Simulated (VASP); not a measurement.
A run of VASP 6.6.1:

File INCAR:

```
ALGO = Fast
EDIFF = 1E-6
ENCUT = 520
GGA = PE
ISIF = 2
ISMEAR = 0
ISPIN = 2
LASPH = T
LCHARG = F
LDAU = T
LDAUJ = 0 0
LDAUL = 2 -1
LDAUPRINT = 1
LDAUTYPE = 2
LDAUU = 3 0
LMAXMIX = 4
LORBIT = 11
LREAL = F
LWAVE = F
MAGMOM = -1.09 0
NELM = 80
PREC = Accurate
SIGMA = 0.05
```

Contents of KPOINTS:

```
k-points
0
Gamma
  5 5 5
```

File POSCAR:

```
TiSe
1.0
    0.0000000000      3.1030036500      3.1030036500
    3.1030036500      0.0000000000      3.1030036500
    3.1030036500      3.1030036500      0.0000000000
Ti Se
1 1
Direct
    0.0000000000      0.0000000000      0.0000000000
    0.2500000000      0.2500000000      0.2500000000
```

Potentials or basis: VASP PAW PBE potentials, release 64 (Ti_sv, Se).

Launch:

```console
$ cat potpaw_PBE.64/Ti_sv/POTCAR potpaw_PBE.64/Se/POTCAR > POTCAR
$ mpirun -np 1 vasp_std > vasp.out
```

Hardware: 1 thread of AMD EPYC 7R13 Processor (Zen 3), with other jobs on the host.

Question: How long does it take, and how much memory?

Answer: Run time: 59 s on 1 thread of AMD EPYC 7R13 Processor (Zen 3) (shared host), peak memory 0.21 GiB. Counts: scf iterations 27, k points 10.
